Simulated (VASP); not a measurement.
Calculation: revPBE GGA, VASP's PBE PAW potentials (set 64) (plane waves; VASP).

Input for VASP

POSCAR:
```
K2S
1
    0.0000000000     3.7181687534     3.7181687534
    3.7181687534     0.0000000000     3.7181687534
    3.7181687534     3.7181687534     0.0000000000
K S
2 1
Direct
  0.2500000000   0.2500000000   0.2500000000
  0.7500000000   0.7500000000   0.7500000000
  0.0000000000   0.0000000000   0.0000000000
```

KPOINTS:
```
Automatic mesh
0
Gamma
  5 5 5
0 0 0
```

**INCAR**
```
SYSTEM = K2S
PREC = Accurate; ENCUT = 520; LREAL = .FALSE.
LASPH = .TRUE.
EDIFF = 1E-7; NELM = 100; ALGO = Normal
ISMEAR = 0; SIGMA = 0.05
GGA = RE
ISIF = 2
LWAVE = .FALSE.; LCHARG = .FALSE.
```

POTCAR, in this order: K_sv S (PBE.64 set). Program: vasp_std.

Q: What will the output report for the number of irreducible k-points (NKPTS), largest plane-wave count, number of space-group operations, FFT grid (NGX, NGY, NGZ)?

A: 
```
Quantity                                       Value
--------------------------------------  ------------
number of irreducible k-points (NKPTS)            10
largest plane-wave count                        2790
number of space-group operations                  48
FFT grid (NGX, NGY, NGZ)                40 × 40 × 40
```

The compound is K2S in the antifluorite structure. This cell is one point of a volume scan, at 0.94 of the reference volume.
